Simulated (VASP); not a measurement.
All values below come from RPBE GGA, VASP's PBE PAW potentials (set 64) (plane waves; VASP).

A VASP calculation is set up with these files.

File KPOINTS:
```
Automatic mesh
0
Gamma
8 8 8
0 0 0
```

File POSCAR:
```
As
1
    6.9488026538    -1.8434165246     1.0309075437
    6.9488026538     1.8434165246     1.0309075437
    6.0071499571     0.0000000000     4.0817833949
As
2
Direct
  0.2004551902   0.2004551902   0.2004551899
  0.7995448098   0.7995448098   0.7995448101
```

INCAR:
```
# general
SYSTEM   =  As
PREC     =  Accurate
ENCUT    =  520   # plane-wave cut-off (eV)
LREAL    =  .FALSE.   # projection in real space or not
LASPH    =  .TRUE.   # aspherical one-centre terms

# electronic loop
EDIFF    =  1E-7   # SCF stop (eV)
NELM     =  100   # most electronic steps
ALGO     =  Normal
LMAXMIX  =  4   # l cut-off of mixed one-centre charges

# smearing
ISMEAR   =  0
SIGMA    =  0.05

# functional
GGA      =  RP

# ions
IBRION   =  2   # conjugate gradients
NSW      =  30   # most ionic steps
ISIF     =  4
EDIFFG   =  -0.01   # ionic stop

# output
LWAVE    =  .FALSE.
LCHARG   =  .FALSE.
```

POTCAR, in this order: As (PBE.64 set). Program: vasp_std.

What does the run give for the energy per atom (σ→0)?

```json
{
  "energy per atom (σ→0)": "-4.389 eV/atom"
}
```

### OSZICAR
```
...
DAV:   2    -0.878051068267E+01    0.22980E-02   -0.88694E-03  1213   0.649E-01    0.121E-01
DAV:   3    -0.877894427095E+01    0.15664E-02   -0.48634E-03  1300   0.396E-01    0.464E-02
DAV:   4    -0.877876217068E+01    0.18210E-03   -0.54393E-04  1522   0.144E-01    0.220E-02
DAV:   5    -0.877862390138E+01    0.13827E-03   -0.12274E-04  1258   0.808E-02    0.641E-03
DAV:   6    -0.877861241016E+01    0.11491E-04   -0.98981E-06  1609   0.247E-02    0.493E-03
DAV:   7    -0.877860826786E+01    0.41423E-05   -0.65182E-06  1213   0.237E-02    0.920E-04
DAV:   8    -0.877860824531E+01    0.22555E-07   -0.25776E-07  1615   0.380E-03
   5 F= -.87786082E+01 E0= -.87786082E+01  d E =-.327656E-02
```

The crystal is As, started from the a7 structure (grey arsenic). RPBE has no dispersion term, and the layers have drifted far apart: the cell holds about 41 Å³ per atom, far more than real grey arsenic, so the energy is that of nearly separate layers. This cell is one point of a volume scan, at 1.03 of the reference volume. Symmetry was kept, so distortions that lower it aren't found.
